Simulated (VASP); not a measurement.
# EuCd2Si2 (I4/mmm) in VASP: single point with PBEsol+U

Aim: the single point of EuCd2Si2 with PBEsol+U.

Everything below comes from runs of VASP 6.6.1. Logs are shortened: lines on timing, memory, paths and dates and some standing lists are left out, and cuts for length are marked.

**1. Starting point**

It takes space group I4/mmm (No. 139, tetragonal). Conventional cell: a = 4.401 Å, b = 4.401 Å, c = 10.957 Å, α = 90.00°, β = 90.00°, γ = 90.00°. Eu (site symmetry 4/mmm) is surrounded by 8 Si at 3.32 Å and 8 Cd at 3.51 Å. Around Cd (site symmetry -4m2) lie 4 Si at 2.70 Å. Around Si (site symmetry 4mm) lie 1 Si at 2.34 Å.

The cell comes from a database or a generator and needn't be the stable form of this composition.

**2. Single point, PBEsol+U, collinear spin, typed start**

INCAR reads:

```
PREC = Accurate
ENCUT = 520
EDIFF = 1E-6
ISMEAR = -1
SIGMA = 0.05
LREAL = False
LASPH = True
NELM = 150
ALGO = Normal
ISIF = 2
LWAVE = False
LCHARG = False
ISPIN = 2
MAGMOM = 7 0 0 0 0
LORBIT = 11
LMAXMIX = 6
LDAU = True
LDAUTYPE = 2
LDAUL = 3 -1 -1
LDAUU = 6 0 0
LDAUJ = 0 0 0
LDAUPRINT = 1
GGA = PS
NBANDS = 36
KPAR = 4
```

KPOINTS reads:

```
regular mesh
0
Gamma
  12 12 12
```

POSCAR reads:

```
EuCd2Si2
1.0
   -2.2002868942      2.2002868942      5.4784464306
    2.2002868942     -2.2002868942      5.4784464306
    2.2002868942      2.2002868942     -5.4784464306
Eu Cd Si
1 2 2
Direct
    0.0000000000      0.0000000000      0.0000000000
    0.2500000000      0.7500000000      0.5000000000
    0.7500000000      0.2500000000      0.5000000000
    0.6067060883      0.6067060883      0.0000000000
    0.3932939117      0.3932939117      0.0000000000
```

Potentials or basis: VASP PAW PBE potentials, release 64 (Eu, Cd, Si).

The run is started by

```sh
> cat potpaw_PBE.64/Eu/POTCAR potpaw_PBE.64/Cd/POTCAR potpaw_PBE.64/Si/POTCAR > POTCAR
> mpirun -np 4 vasp_std > vasp.out
```

OUTCAR:

```text
PREC = Accurate
   ENCUT = 520
   EDIFF = 1E-6
   ISMEAR = -1
   LREAL = False
   LASPH = True
   NELM = 150
   ISIF = 2
   ISPIN = 2
   LORBIT = 11
   GGA = PS

 ion  position               nearest neighbor table
   1  0.000  0.000  0.000-   4 3.32   4 3.32   4 3.32   5 3.32   4 3.32   5 3.32   5 3.32   5 3.32
                             2 3.51   3 3.51   2 3.51   3 3.51   3 3.51   3 3.51   2 3.51   2 3.51
   2  0.250  0.750  0.500-   5 2.70   4 2.70   5 2.70   4 2.70   3 3.11   3 3.11   3 3.11   3 3.11
                             1 3.51   1 3.51   1 3.51   1 3.51
   3  0.750  0.250  0.500-   5 2.70   4 2.70   5 2.70   4 2.70   2 3.11   2 3.11   2 3.11   2 3.11
                             1 3.51   1 3.51   1 3.51   1 3.51
   4  0.607  0.607  0.000-   5 2.34   3 2.70   2 2.70   2 2.70   3 2.70   1 3.32   1 3.32   1 3.32
                             1 3.32
   5  0.393  0.393  0.000-   4 2.34   3 2.70   2 2.70   2 2.70   3 2.70   1 3.32   1 3.32   1 3.32
                             1 3.32

  LATTYP: Found a body centered tetragonal cell.
 ALAT       =     4.4005737884
 C/A-ratio  =     2.4898782268

  Lattice vectors:

 A1 = (  -2.2002868942,   2.2002868942,   5.4784464306)
 A2 = (   2.2002868942,  -2.2002868942,   5.4784464306)
 A3 = (   2.2002868942,   2.2002868942,  -5.4784464306)

Analysis of symmetry for initial positions (statically):
=====================================================================
 Subroutine PRICEL returns:
 Original cell was already a primitive cell.

 Routine SETGRP: Setting up the symmetry group for a
 body centered tetragonal supercell.

 Subroutine GETGRP returns: Found 16 space group operations
 (whereof 16 operations were pure point group operations)
 out of a pool of 16 trial point group operations.

The static configuration has the point symmetry D_4h.

Analysis of symmetry for dynamics (positions and initial velocities):
=====================================================================
 Subroutine PRICEL returns:
 Original cell was already a primitive cell.

 Routine SETGRP: Setting up the symmetry group for a
 body centered tetragonal supercell.

 Subroutine GETGRP returns: Found 16 space group operations
 (whereof 16 operations were pure point group operations)
 out of a pool of 16 trial point group operations.

The dynamic configuration has the point symmetry D_4h.

Analysis of structural, dynamic, and magnetic symmetry:
=====================================================================
 Subroutine PRICEL returns:
 Original cell was already a primitive cell.

 Routine SETGRP: Setting up the symmetry group for a
 body centered tetragonal supercell.

 Subroutine GETGRP returns: Found 16 space group operations
 (whereof 16 operations were pure point group operations)
 out of a pool of 16 trial point group operations.

The overall configuration has the point symmetry D_4h.

 Subroutine INISYM returns: Found 16 space group operations
[... 138 lines left out ...]
 spin polarized calculation
  energy-cutoff  :      520.00
  volume of cell :      106.09
 maximum number of plane-waves:      2885
   NGX = 23   NGY = 23   NGZ = 23

atom =   1  type =  1  l = 3

 onsite density matrix

spin component  1

  0.9706 -0.0000  0.0022  0.0000 -0.0000  0.0000 -0.0000
 -0.0000  0.9676 -0.0000  0.0000 -0.0000  0.0000 -0.0000
  0.0022 -0.0000  0.9719 -0.0000 -0.0000  0.0000  0.0000
  0.0000  0.0000 -0.0000  0.9730 -0.0000  0.0000 -0.0000
 -0.0000 -0.0000 -0.0000 -0.0000  0.9719 -0.0000 -0.0022
  0.0000  0.0000  0.0000  0.0000 -0.0000  0.9746  0.0000
 -0.0000 -0.0000  0.0000 -0.0000 -0.0022  0.0000  0.9706

spin component  2

  0.0011  0.0000 -0.0003 -0.0000  0.0000 -0.0000  0.0000
  0.0000  0.0017  0.0000  0.0000  0.0000 -0.0000  0.0000
 -0.0003  0.0000  0.0008  0.0000  0.0000 -0.0000 -0.0000
 -0.0000  0.0000  0.0000  0.0007  0.0000 -0.0000  0.0000
  0.0000  0.0000  0.0000  0.0000  0.0008  0.0000  0.0003
 -0.0000 -0.0000 -0.0000 -0.0000  0.0000  0.0011 -0.0000
  0.0000  0.0000 -0.0000  0.0000  0.0003 -0.0000  0.0011

 occupancies and eigenvectors

  o =  0.0006  v =  0.0000  0.0000  0.0000  0.0000  0.0000  0.0000  0.0000 -0.5065  0.0000 -0.8622  0.0000  0.0034 -0.0000 -0.0020      0.0000  0.0000  0.0000  0.0000  0.0000  0.0000  0.0000  0.0000  0.0000  0.0000  0.0000  0.0000  0.0000  0.0000
  o =  0.0006  v =  0.0000  0.0000  0.0000  0.0000  0.0000  0.0000  0.0000  0.0020 -0.0000  0.0034 -0.0000  0.8622 -0.0000 -0.5065      0.0000  0.0000  0.0000  0.0000  0.0000  0.0000  0.0000  0.0000  0.0000  0.0000  0.0000  0.0000  0.0000  0.0000
  o =  0.0007  v =  0.0000  0.0000  0.0000  0.0000  0.0000  0.0000  0.0000  0.0000 -0.0000  0.0000  1.0000  0.0000  0.0000 -0.0000      0.0000  0.0000  0.0000  0.0000  0.0000  0.0000  0.0000  0.0000  0.0000  0.0000  0.0000  0.0000  0.0000  0.0000
  o =  0.0011  v =  0.0000  0.0000  0.0000  0.0000  0.0000  0.0000  0.0000 -0.0000  0.0000 -0.0000 -0.0000  0.0000  1.0000 -0.0000      0.0000  0.0000  0.0000  0.0000  0.0000  0.0000  0.0000  0.0000  0.0000  0.0000  0.0000  0.0000  0.0000  0.0000
  o =  0.0012  v =  0.0000  0.0000  0.0000  0.0000  0.0000  0.0000  0.0000 -0.8612 -0.0000  0.5059  0.0000  0.0247 -0.0000  0.0421      0.0000  0.0000  0.0000  0.0000  0.0000  0.0000  0.0000  0.0000  0.0000  0.0000  0.0000  0.0000  0.0000  0.0000
  o =  0.0012  v =  0.0000  0.0000  0.0000  0.0000  0.0000  0.0000  0.0000 -0.0421  0.0000  0.0247 -0.0000 -0.5059 -0.0000 -0.8612      0.0000  0.0000  0.0000  0.0000  0.0000  0.0000  0.0000  0.0000  0.0000  0.0000  0.0000  0.0000  0.0000  0.0000
  o =  0.0017  v =  0.0000  0.0000  0.0000  0.0000  0.0000  0.0000  0.0000 -0.0000  1.0000  0.0000  0.0000  0.0000 -0.0000  0.0000      0.0000  0.0000  0.0000  0.0000  0.0000  0.0000  0.0000  0.0000  0.0000  0.0000  0.0000  0.0000  0.0000  0.0000
  o =  0.9676  v =  0.0000 -1.0000  0.0000  0.0000  0.0000  0.0000  0.0000  0.0000  0.0000  0.0000  0.0000  0.0000  0.0000  0.0000      0.0000  0.0000  0.0000  0.0000  0.0000  0.0000  0.0000  0.0000  0.0000  0.0000  0.0000  0.0000  0.0000  0.0000
  o =  0.9689  v = -0.8040  0.0000  0.5947  0.0000 -0.0000  0.0000 -0.0000  0.0000  0.0000  0.0000  0.0000  0.0000  0.0000  0.0000      0.0000  0.0000  0.0000  0.0000  0.0000  0.0000  0.0000  0.0000  0.0000  0.0000  0.0000  0.0000  0.0000  0.0000
  o =  0.9689  v =  0.0000  0.0000  0.0000 -0.0000  0.5947 -0.0000  0.8040  0.0000  0.0000  0.0000  0.0000  0.0000  0.0000  0.0000      0.0000  0.0000  0.0000  0.0000  0.0000  0.0000  0.0000  0.0000  0.0000  0.0000  0.0000  0.0000  0.0000  0.0000
  o =  0.9730  v =  0.0000  0.0000 -0.0000  1.0000  0.0000 -0.0000 -0.0000  0.0000  0.0000  0.0000  0.0000  0.0000  0.0000  0.0000      0.0000  0.0000  0.0000  0.0000  0.0000  0.0000  0.0000  0.0000  0.0000  0.0000  0.0000  0.0000  0.0000  0.0000
  o =  0.9736  v =  0.0000 -0.0000 -0.0000  0.0000 -0.8040  0.0000  0.5947  0.0000  0.0000  0.0000  0.0000  0.0000  0.0000  0.0000      0.0000  0.0000  0.0000  0.0000  0.0000  0.0000  0.0000  0.0000  0.0000  0.0000  0.0000  0.0000  0.0000  0.0000
  o =  0.9736  v =  0.5947  0.0000  0.8040  0.0000 -0.0000  0.0000 -0.0000  0.0000  0.0000  0.0000  0.0000  0.0000  0.0000  0.0000      0.0000  0.0000  0.0000  0.0000  0.0000  0.0000  0.0000  0.0000  0.0000  0.0000  0.0000  0.0000  0.0000  0.0000
  o =  0.9746  v =  0.0000 -0.0000  0.0000 -0.0000 -0.0000 -1.0000  0.0000  0.0000  0.0000  0.0000  0.0000  0.0000  0.0000  0.0000      0.0000  0.0000  0.0000  0.0000  0.0000  0.0000  0.0000  0.0000  0.0000  0.0000  0.0000  0.0000  0.0000  0.0000

 number of electron      49.0000002 magnetization       7.1457953

 Free energy of the ion-electron system (eV)
  ---------------------------------------------------
  ext. energy  EPLUGINS =         0.00000000
  ---------------------------------------------------
  free energy    TOTEN  =       -26.18734817 eV

  energy without entropy =      -26.17191619  energy(sigma->0) =      -26.17963218

 E-fermi :   4.8845     XC(G=0): -10.7592

 val. band max:        4.8766538339   @ k =  -0.1667  -0.4167   0.1667
 cond. band min:       4.8871918676   @ k =  -0.2500  -0.2500   0.1667
 fundamental gap:      0.0105380337
 Fermi energy:         4.8845362793

 spin component 1

 k-point     1 :       0.0000    0.0000    0.0000
  band No.  band energies     occupation
      1     -35.6671      1.00000
      2     -14.7098      1.00000
      3     -14.5894      1.00000
      4     -14.5894      1.00000
      5      -6.0424      1.00000
      6      -5.4678      1.00000
[... 1865 lines left out ...]
     35      12.8798      0.00000
     36      13.2110      0.00000

 [... further k-points ...]
[... 5 lines left out ...]
  --------------------------------------------------------------------------------------
  -------------------------------------------------------------------------------------
  Total        0.2719626      0.2719626      0.1752281      0.0000000      0.0000000      0.0000000
  in kB        4.1071805      4.1071805      2.6462947      0.0000000      0.0000000      0.0000000
  external PRESSURE =       3.6202186 kB  Pullay stress =       0.0000000 kB

 VOLUME and BASIS-vectors are now :
 -----------------------------------------------------------------------------
  energy-cutoff  :      520.00
  volume of cell :      106.09
      direct lattice vectors                 reciprocal lattice vectors
    -2.200286894  2.200286894  5.478446431     0.000000000  0.227243093  0.091266750
     2.200286894 -2.200286894  5.478446431     0.227243093  0.000000000  0.091266750
     2.200286894  2.200286894 -5.478446431     0.227243093  0.227243093  0.000000000

 POSITION                                       TOTAL-FORCE (eV/Angst)
 -----------------------------------------------------------------------------------
      0.00000      0.00000      0.00000         0.000000      0.000000     -0.000000
      2.20029     -0.00000      2.73922         0.000000      0.000000      0.000000
     -0.00000      2.20029      2.73922         0.000000      0.000000     -0.000000
      0.00000      0.00000      6.64761         0.000000      0.000000     -0.003632
      0.00000      0.00000      4.30928        -0.000000     -0.000000      0.003632
 -----------------------------------------------------------------------------------
    total drift:                                0.000000     -0.000000      0.000000

  FREE ENERGIE OF THE ION-ELECTRON SYSTEM (eV)
  ---------------------------------------------------
  free  energy   TOTEN  =       -26.1873481737 eV

  energy  without entropy=      -26.1719161851  energy(sigma->0) =      -26.17963218

 total charge

# of ion       s       p       d       f       tot
--------------------------------------------------
    1        2.021   5.729   0.308   6.800  14.859
    2        0.520   0.417   9.469   0.000  10.406
    3        0.520   0.417   9.469   0.000  10.406
    4        0.767   0.868   0.000   0.000   1.636
    5        0.767   0.868   0.000   0.000   1.636
--------------------------------------------------
tot          4.596   8.300  19.247   6.800  38.943

 magnetization (x)

# of ion       s       p       d       f       tot
--------------------------------------------------
    1       -0.012  -0.103   0.075   6.787   6.747
    2       -0.002   0.002   0.001   0.000   0.001
    3       -0.002   0.002   0.001   0.000   0.001
    4        0.002  -0.012   0.000   0.000  -0.010
    5        0.002  -0.012   0.000   0.000  -0.010
--------------------------------------------------
tot         -0.012  -0.124   0.077   6.787   6.728
```

It took 9.9 min on 4 MPI ranks of Intel Xeon Platinum 8488C (Sapphire Rapids), shared host; peak memory 1.2 GiB.

What came out:

```yaml
Free_energy: -26.1873 eV
Pressure: 0.4 GPa
Largest_force: 0.004 eV/Å
Band_gap_on_the_k_mesh: none (metal or under the smearing width)
Net_moment: 7.15 μB per cell
Site_moments: Eu +6.75; Cd +0.00; Si -0.01 μB
Valence_electrons_inside_the_program's_atomic_spheres: Eu 14.86; Cd 10.41; Si 1.64
```

Forces on the atoms (eV/Å):
```
Eu   0.000  0.000  0.000
Cd   0.000  0.000  0.000
Cd   0.000  0.000  0.000
Si   0.000  0.000 -0.004
Si   0.000  0.000  0.004
```

Stress tensor (GPa, compression positive):
```
0.41 0.00 0.00
0.00 0.41 0.00
0.00 0.00 0.26
```

Levels at points of the mesh, in eV from the Fermi level:
Spin up:
```csv
k point,band 26,band 27,band 28,band 29,band 30,band 31
"(0.00, 0.00, 0.00)",-1.60,-0.67,-0.51,-0.51,0.59,1.72
"(0.50, 0.00, 0.00)",-1.57,-0.99,-0.43,0.32,1.16,1.58
"(0.50, 0.50, 0.00)",-1.60,-1.59,-1.58,0.59,1.32,1.37
"(0.50, 0.50, 0.50)",-1.43,-1.27,0.31,0.41,0.87,0.87
```
Spin down:
```csv
k point,band 18,band 19,band 20,band 21,band 22,band 23,band 24,band 25
"(0.00, 0.00, 0.00)",-2.18,-2.18,-0.72,-0.72,-0.27,0.42,2.07,2.24
"(0.50, 0.00, 0.00)",-4.49,-2.03,-1.27,-0.15,0.16,1.41,1.82,2.03
"(0.50, 0.50, 0.00)",-4.68,-4.04,-2.98,-2.21,0.65,1.36,1.73,4.38
"(0.50, 0.50, 0.50)",-2.49,-1.90,-1.03,0.33,0.61,1.06,1.06,2.75
```

Eigenvalues of the final occupation matrices:
| site | spin | trace | eigenvalues |
| --- | --- | --- | --- |
| site 1 f | 1 | 6.80 | 0.97 0.97 0.97 0.97 0.97 0.97 0.97 |
| site 1 f | 2 | 0.01 | 0.00 0.00 0.00 0.00 0.00 0.00 0.00 |

Caveat: the PAW data sets were made with another functional, which shifts forces and pressure a little; spin-orbit coupling is left out, which moves the levels of the heavy elements. The state reached can hang on the start; a lower one may exist.
